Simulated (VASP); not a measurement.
CoPt (L1_0): the lattice constant a from VASP (plane waves, PAW) at several levels of theory. Static lattice.

| level | lattice constant a (Å) |
|---|---|
| LDA | 2.637 |
| PBE | 2.689 |
| PBEsol | 2.657 |
| r2SCAN | 2.676 |

The cell of the LDA run:

```yaml
crystal:
  lattice:
    - [2.63692, 0.00000, 0.00000]
    - [0.00000, 2.63692, 0.00000]
    - [0.00000, 0.00000, 3.61839]
  atoms:
    - { symbol: Co, position: [0.00000, 0.00000, 0.00000], spin: 1.7 }
    - { symbol: Pt, position: [0.50000, 0.50000, 0.50000], spin: 0.4 }
```

Only levels that ran to the end are used. Left out are those held back, those with too coarse a band path, GW runs whose mesh misses a band edge, hybrids' fits of cells that aren't cubic and levels without matching references; a question may draw on a part of the rest.

The compound is CoPt in the L1_0 structure.
